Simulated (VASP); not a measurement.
Given:

```
CELL_PARAMETERS angstrom
      1.78667    -3.09461     0.00000
      1.78667     3.09461     0.00000
      0.00000     0.00000     5.49657
ATOMIC_POSITIONS crystal
  Mn 0.00000 0.00000 0.50000
  Mn 0.00000 0.00000 0.00000
  As 0.33333 0.66667 0.25000
  As 0.66667 0.33333 0.75000
```
Starting moments (μB, in the order of the record's atoms Mn Mn As As): 2.9 2.9 -0.1 -0.1.

The numbers are results of PBE GGA, VASP's PBE PAW potentials (set 64) (plane waves; VASP), not measurements. Run with 480 eV cut-off, 10×10×6 Γ-centred mesh, first-order Methfessel-Paxton smearing of 0.10 eV, potentials Mn_pv As.

### Question
Predict the cell moment, energy per atom (σ→0), pressure, band gap (on the k-mesh) with the smallest direct gap where there is one.

### Answer

```
Quantity                                                     Value
------------------------  ----------------------------------------
band gap (on the k-mesh)  none (metal, semimetal or under 0.01 eV)
cell moment                                                5.29 μB
energy per atom (σ→0)                               -7.060 eV/atom
pressure                                                 38.6 kbar
```

### Question
Give the moment on each site (PAW-sphere projection).

### Answer

```
site  moment (μB)
----  -----------
Mn1          2.72
Mn2          2.72
As3         -0.11
As4         -0.11
```

The absolute energy has meaning only against runs of the same code, potentials and settings.

The compound is MnAs in the NiAs type structure. This cell was strained or had an atom moved on purpose.
